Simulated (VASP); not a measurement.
# ScIn (F-43m) in VASP: a series of runs

Runs on ScIn. Level: PBEsol. Tasks: single point.

Everything below comes from runs of VASP 6.6.1. Logs are shortened: lines on timing, memory, paths and dates and some standing lists are left out, and cuts for length are marked.

## Step 1: The cell of the first run

The structure is cubic, space group F-43m (No. 216). The conventional cell has a = 6.548 Å, b = 6.548 Å, c = 6.548 Å, α = 90.00°, β = 90.00°, γ = 90.00°. Within 3.7 Å of Sc (site symmetry -43m) lie 4 In at 2.84 Å. In (site symmetry -43m) has 4 Sc at 2.84 Å within 3.7 Å.

## Step 2: Single point, PBEsol

INCAR

```
SYSTEM = ScIn
  PREC = Accurate
  ENCUT = 500
  EDIFF = 1E-6
  ISMEAR = 1
  SIGMA = 0.1
  LREAL = .False.
  LASPH = .True.
  NELM = 120
  ALGO = Normal
  ISIF = 2
  LWAVE = .False.
  LCHARG = .True.
  GGA = PS
  LELF = .True.
  LVHAR = .True.
  NBANDS = 19
  GGA_COMPAT = .False.
```

KPOINTS

```
regular mesh
0
Gamma
  5 5 5
  0 0 0
```

POSCAR

```
ScIn
1.0
    0.0000000000      3.2742055281      3.2742055281
    3.2742055281      0.0000000000      3.2742055281
    3.2742055281      3.2742055281      0.0000000000
Sc In
1 1
Direct
    0.0000000000      0.0000000000      0.0000000000
    0.2500000000      0.2500000000      0.2500000000
```

Potentials or basis: VASP PAW PBE potentials, release 64 (Sc_sv, In_d).

Command:

```
cat potpaw_PBE.64/Sc_sv/POTCAR potpaw_PBE.64/In_d/POTCAR > POTCAR
mpirun -np 1 vasp_std > vasp.out
```

OUTCAR:

```text
SYSTEM = ScIn
   PREC = Accurate
   ENCUT = 500
   EDIFF = 1E-6
   ISMEAR = 1
   LREAL = .False.
   LASPH = .True.
   NELM = 120
   ISIF = 2
   GGA = PS

 ion  position               nearest neighbor table
   1  0.000  0.000  0.000-   2 2.84   2 2.84   2 2.84   2 2.84
   2  0.250  0.250  0.250-   1 2.84   1 2.84   1 2.84   1 2.84

  LATTYP: Found a face centered cubic cell.
 ALAT       =     6.5484110562

  Lattice vectors:

 A1 = (   0.0000000000,   3.2742055281,   3.2742055281)
 A2 = (   3.2742055281,   0.0000000000,   3.2742055281)
 A3 = (   3.2742055281,   3.2742055281,   0.0000000000)

Analysis of symmetry for initial positions (statically):
=====================================================================
 Subroutine PRICEL returns:
 Original cell was already a primitive cell.

 Routine SETGRP: Setting up the symmetry group for a
 face centered cubic supercell.

 Subroutine GETGRP returns: Found 24 space group operations
 (whereof 24 operations were pure point group operations)
 out of a pool of 48 trial point group operations.

The static configuration has the point symmetry T_d .

Analysis of symmetry for dynamics (positions and initial velocities):
=====================================================================
 Subroutine PRICEL returns:
 Original cell was already a primitive cell.

 Routine SETGRP: Setting up the symmetry group for a
 face centered cubic supercell.

 Subroutine GETGRP returns: Found 24 space group operations
 (whereof 24 operations were pure point group operations)
 out of a pool of 48 trial point group operations.

The dynamic configuration has the point symmetry T_d .

 Subroutine INISYM returns: Found 24 space group operations
 (whereof 24 operations are pure point group operations),
 and found     1 'primitive' translations

----------------------------------------------------------------------------------------

                                     Primitive cell

  volume of cell :      70.2017

  direct lattice vectors                    reciprocal lattice vectors
     0.000000000  3.274205528  3.274205528    -0.152708801  0.152708801  0.152708801
     3.274205528  0.000000000  3.274205528     0.152708801 -0.152708801  0.152708801
     3.274205528  3.274205528  0.000000000     0.152708801  0.152708801 -0.152708801

  length of vectors
     4.630425864  4.630425864  4.630425864     0.264499402  0.264499402  0.264499402

  position of ions in fractional coordinates (direct lattice)
     0.000000000  0.000000000  0.000000000
     0.250000000  0.250000000  0.250000000

  ion indices of the primitive-cell ions
   primitive index   ion index
                 1           1
                 2           2

----------------------------------------------------------------------------------------

 KPOINTS: regular mesh

Automatic generation of k-mesh.
 Grid dimensions read from file:
 generate k-points for:    5    5    5

 Generating k-lattice:

  Cartesian coordinates                     Fractional coordinates (reciprocal lattice)
    -0.030541760  0.030541760  0.030541760     0.200000000  0.000000000  0.000000000
     0.030541760 -0.030541760  0.030541760     0.000000000  0.200000000  0.000000000
     0.030541760  0.030541760 -0.030541760     0.000000000  0.000000000  0.200000000

  Length of vectors
     0.052899880  0.052899880  0.052899880

  Shift w.r.t. Gamma in fractional coordinates (k-lattice)
     0.000000000  0.000000000  0.000000000

 Subroutine IBZKPT returns following result:
 ===========================================

 Found     10 irreducible k-points:

 Following reciprocal coordinates:
            Coordinates               Weight
  0.000000  0.000000  0.000000      1.000000
  0.200000  0.000000  0.000000      8.000000
  0.400000  0.000000  0.000000      8.000000
  0.200000  0.200000  0.000000      6.000000
  0.400000  0.200000  0.000000     24.000000
 -0.400000  0.200000  0.000000     24.000000
 -0.200000  0.200000  0.000000     12.000000
  0.400000  0.400000  0.000000      6.000000
 -0.400000  0.400000  0.000000     12.000000
 -0.400000  0.400000  0.200000     24.000000
   k-points           NKPTS =     10   k-points in BZ     NKDIM =     10   number of bands    NBANDS=     19
   number of dos      NEDOS =    301   number of ions     NIONS =      2
   total plane-waves  NPLWV =  46656
   dimension x,y,z NGX =    36 NGY =   36 NGZ =   36
   dimension x,y,z NGXF=    72 NGYF=   72 NGZF=   72
   ions per type =               1   1
   NGX,Y,Z   is equivalent  to a cutoff of  12.93, 12.93, 12.93 a.u.
   NGXF,Y,Z  is equivalent  to a cutoff of  25.85, 25.85, 25.85 a.u.
 SYSTEM =  ScIn
   PREC   = accura    normal or accurate (medium, high low for compatibility)
   ISTART =      0    job   : 0-new  1-cont  2-samecut
   ICHARG =      2    charge: 1-file 2-atom 10-const
   ISPIN  =      1    spin polarized calculation?
   LNONCOLLINEAR =      F non collinear calculations
   LSORBIT =      F    spin-orbit coupling
   LASPH  =      T    aspherical Exc in radial PAW
   ENCUT  =  500.0 eV  36.75 Ry    6.06 a.u.   8.44  8.44  8.44*2*pi/ulx,y,z
   NELM   =    120;   NELMIN=  2; NELMDL= -5     # of ELM steps
   EDIFF  = 0.1E-05   stopping-criterion for ELM
   LREAL  =      F    real-space projection
   EDIFFG = 0.1E-04   stopping-criterion for IOM
   NSW    =      0    number of steps for IOM
   IBRION =     -1    ionic relax: 0-MD 1-quasi-New 2-CG
   NFREE  =      0    steps in history (QN), initial steepest desc. (CG)
   ISIF   =      2    stress and relaxation
   ISYM   =      2    0-nonsym 1-usesym 2-fastsym
   POTIM  = 0.5000    time-step for ionic-motion
   TEBEG  =    0.0;   TEEND  =   0.0 temperature during run
   PSTRESS=    0.0 pullay stress
   NELECT =      24.0000    total number of electrons
   NUPDOWN=      -1.0000    fix difference up-down
   EMIN   =  10.00;   EMAX   =-10.00  energy-range for DOS
   EFERMI =   0.00;   METHOD = LEGACY
   ISMEAR =     1;   SIGMA  =   0.10  broadening in eV -4-tet -1-fermi 0-gaus
   EFERMI_NEDOS =   21; number of points for ismear=-14 and -15
   IALGO  =     38    algorithm
   IMIX   =      4    mixing-type and parameters
     AMIX     =   0.40;   BMIX     =  1.00
     AMIX_MAG =   1.60;   BMIX_MAG =  1.00
  volume/ion in A,a.u.               =      35.10       236.87
  Fermi-wavevector in a.u.,A,eV,Ry     =   1.144711  2.163191 17.828584  1.310364
  Thomas-Fermi vector in A             =   2.281402
   LORBIT       =      0    0 simple, 1 ext, 2 COOP (PROOUT), +10 PAW based schemes
   GGA     = PS    functional components
   LHFCALC =     F    Hartree Fock is set to
   AEXX    =    0.0000 exact exchange contribution
   IVDW    =     0    specifies the selected vdW correction
   LEPSILON=     F    determine dielectric tensor
   LRPA    =     F    only Hartree local field effects (RPA)
 non-spin polarized calculation
 Methfessel and Paxton  Order N= 1 SIGMA  =   0.10
  energy-cutoff  :      500.00
  volume of cell :       70.20
 maximum number of plane-waves:      1807
 NGX is ok and might be reduce to    36
   NGX = 17   NGY = 17   NGZ = 17

 number of electron      23.9999995 magnetization

 Free energy of the ion-electron system (eV)
  ---------------------------------------------------
  ext. energy  EPLUGINS =         0.00000000
  ---------------------------------------------------
  free energy    TOTEN  =        -7.90888412 eV

  energy without entropy =       -7.91121903  energy(sigma->0) =       -7.90966242

 E-fermi :   2.8348     XC(G=0):  -8.6171

 val. band max:        2.8073292238   @ k =   0.2000   0.2000   0.0000
 cond. band min:       2.8616285920   @ k =   0.4000   0.0000   0.0000
 fundamental gap:      0.0542993682
 Fermi energy:         2.8347503154

 k-point     1 :       0.0000    0.0000    0.0000
  band No.  band energies     occupation
      1     -47.1145      2.00000
      2     -25.8407      2.00000
      3     -25.8407      2.00000
      4     -25.8407      2.00000
      5     -11.3867      2.00000
      6     -11.3867      2.00000
[... 11 lines left out ...]
     18       8.9105      0.00000
     19       8.9110      0.00000

 k-point     2 :       0.2000    0.0000    0.0000
  band No.  band energies     occupation
      1     -47.1144      2.00000
      2     -25.8433      2.00000
      3     -25.8410      2.00000
      4     -25.8410      2.00000
      5     -11.3912      2.00000
      6     -11.3861      2.00000
[... 11 lines left out ...]
     18       7.9281      0.00000
     19       8.3472      0.00000

 k-point     3 :       0.4000    0.0000    0.0000
  band No.  band energies     occupation
      1     -47.1141      2.00000
      2     -25.8474      2.00000
      3     -25.8414      2.00000
      4     -25.8414      2.00000
      5     -11.3991      2.00000
      6     -11.3845      2.00000
[... 11 lines left out ...]
     18       6.9272      0.00000
     19       8.3260      0.00000

 k-point     4 :       0.2000    0.2000    0.0000
  band No.  band energies     occupation
      1     -47.1143      2.00000
      2     -25.8435      2.00000
      3     -25.8414      2.00000
      4     -25.8414      2.00000
      5     -11.3963      2.00000
      6     -11.3840      2.00000
[... 11 lines left out ...]
     18       7.0360      0.00000
     19       8.2361      0.00000

 k-point     5 :       0.4000    0.2000    0.0000
  band No.  band energies     occupation
      1     -47.1141      2.00000
      2     -25.8464      2.00000
      3     -25.8424      2.00000
      4     -25.8419      2.00000
      5     -11.4005      2.00000
      6     -11.3857      2.00000
[... 11 lines left out ...]
     18       6.3002      0.00000
     19       8.5954      0.00000

 k-point     6 :      -0.4000    0.2000    0.0000
  band No.  band energies     occupation
      1     -47.1140      2.00000
      2     -25.8472      2.00000
      3     -25.8434      2.00000
      4     -25.8418      2.00000
      5     -11.3976      2.00000
      6     -11.3893      2.00000
[... 11 lines left out ...]
     18       6.3511      0.00000
     19       8.6533      0.00000

 k-point     7 :      -0.2000    0.2000    0.0000
  band No.  band energies     occupation
      1     -47.1142      2.00000
      2     -25.8453      2.00000
      3     -25.8425      2.00000
      4     -25.8412      2.00000
      5     -11.3946      2.00000
      6     -11.3866      2.00000
[... 11 lines left out ...]
     18       7.5367      0.00000
     19       9.1734      0.00000

 k-point     8 :       0.4000    0.4000    0.0000
  band No.  band energies     occupation
      1     -47.1140      2.00000
      2     -25.8478      2.00000
      3     -25.8425      2.00000
      4     -25.8425      2.00000
      5     -11.4095      2.00000
      6     -11.3798      2.00000
[... 11 lines left out ...]
     18       5.1644      0.00000
     19       8.2935      0.00000

 k-point     9 :      -0.4000    0.4000    0.0000
  band No.  band energies     occupation
      1     -47.1139      2.00000
      2     -25.8475      2.00000
      3     -25.8439      2.00000
      4     -25.8424      2.00000
      5     -11.4059      2.00000
      6     -11.3848      2.00000
[... 11 lines left out ...]
     18       5.3050      0.00000
     19       8.5292      0.00000

 k-point    10 :      -0.4000    0.4000    0.2000
  band No.  band energies     occupation
      1     -47.1140      2.00000
      2     -25.8466      2.00000
      3     -25.8443      2.00000
      4     -25.8424      2.00000
      5     -11.3997      2.00000
      6     -11.3900      2.00000
[... 11 lines left out ...]
     18       5.7879      0.00000
     19       9.7591      0.00000

------------------------ aborting loop because EDIFF is reached ----------------------------------------

  FORCE on cell =-STRESS in cart. coord.  units (eV):
  Direction    XX          YY          ZZ          XY          YZ          ZX
  --------------------------------------------------------------------------------------
  -------------------------------------------------------------------------------------
  Total        0.0001664      0.0001664      0.0001664      0.0000000      0.0000000      0.0000000
  in kB        0.0037977      0.0037977      0.0037977      0.0000000      0.0000000      0.0000000
  external PRESSURE =       0.0037977 kB  Pullay stress =       0.0000000 kB

 VOLUME and BASIS-vectors are now :
 -----------------------------------------------------------------------------
  energy-cutoff  :      500.00
  volume of cell :       70.20
      direct lattice vectors                 reciprocal lattice vectors
     0.000000000  3.274205528  3.274205528    -0.152708801  0.152708801  0.152708801
     3.274205528  0.000000000  3.274205528     0.152708801 -0.152708801  0.152708801
     3.274205528  3.274205528  0.000000000     0.152708801  0.152708801 -0.152708801

 POSITION                                       TOTAL-FORCE (eV/Angst)
 -----------------------------------------------------------------------------------
      0.00000      0.00000      0.00000         0.000000      0.000000     -0.000000
      1.63710      1.63710      1.63710        -0.000000     -0.000000      0.000000
 -----------------------------------------------------------------------------------
    total drift:                                0.000000      0.000000      0.000000

  FREE ENERGIE OF THE ION-ELECTRON SYSTEM (eV)
  ---------------------------------------------------
  free  energy   TOTEN  =        -7.9088841159 eV

  energy  without entropy=       -7.9112190310  energy(sigma->0) =       -7.90966242
```

Run time: 26 s. Hardware: 1 thread of Intel Xeon 8259CL, shared host; peak memory 0.2 GiB.

Results:

```yaml
Free_energy: -7.9089 eV
Pressure: 0.0 GPa
Band_gap_on_the_k_mesh: zero (band 12 reaches 3.24 eV, above the bottom of band 13 at 2.67 eV)
```

Caveat: the PAW data sets were made with another functional, which shifts forces and pressure a little; spin-orbit coupling is left out, which moves the levels of the heavy elements.

## Step 3: Single point, PBEsol

This run uses another cell than the first one, of 34.40 Å³/atom, 0.980 times its volume.

INCAR

```
SYSTEM = ScIn
ALGO = Normal ; EDIFF = 1E-6
ENCUT = 500 ; GGA = PS
GGA_COMPAT = .False. ; ISIF = 2
ISMEAR = 1 ; LASPH = .True.
LCHARG = .False. ; LREAL = .False.
LWAVE = .False. ; NBANDS = 19
NELM = 120 ; PREC = Accurate
SIGMA = 0.1
```

KPOINTS

```
k-points
0
Gamma
  5 5 5
  0 0 0
```

POSCAR

```
ScIn
1.0
    0.0000000000      3.2522303322      3.2522303322
    3.2522303322      0.0000000000      3.2522303322
    3.2522303322      3.2522303322      0.0000000000
Sc In
1 1
Direct
    0.0000000000      0.0000000000      0.0000000000
    0.2500000000      0.2500000000      0.2500000000
```

Potentials or basis: VASP PAW PBE potentials, release 64 (Sc_sv, In_d).

Command:

```
cat potpaw_PBE.64/Sc_sv/POTCAR potpaw_PBE.64/In_d/POTCAR > POTCAR
mpirun -np 1 vasp_std > vasp.out
```

Wall time 25 s (1 thread of Intel Xeon 8259CL, shared host); peak memory 0.21 GiB.

Results (log left out):

| Quantity | Value |
| --- | --- |
| Free energy | -7.9058 eV |
| Pressure | 0.6 GPa |
| Band gap on the k mesh | zero (band 12 reaches 3.38 eV, above the bottom of band 13 at 2.79 eV) |

Levels at points of the mesh, in eV from the Fermi level:
```csv
k point,band 9,band 10,band 11,band 12,band 13,band 14,band 15,band 16
"(0.00, 0.00, 0.00)",-14.20,-6.63,-0.16,-0.16,-0.16,1.42,1.42,4.93
```

Caveat: the PAW data sets were made with another functional, which shifts forces and pressure a little; spin-orbit coupling is left out, which moves the levels of the heavy elements.
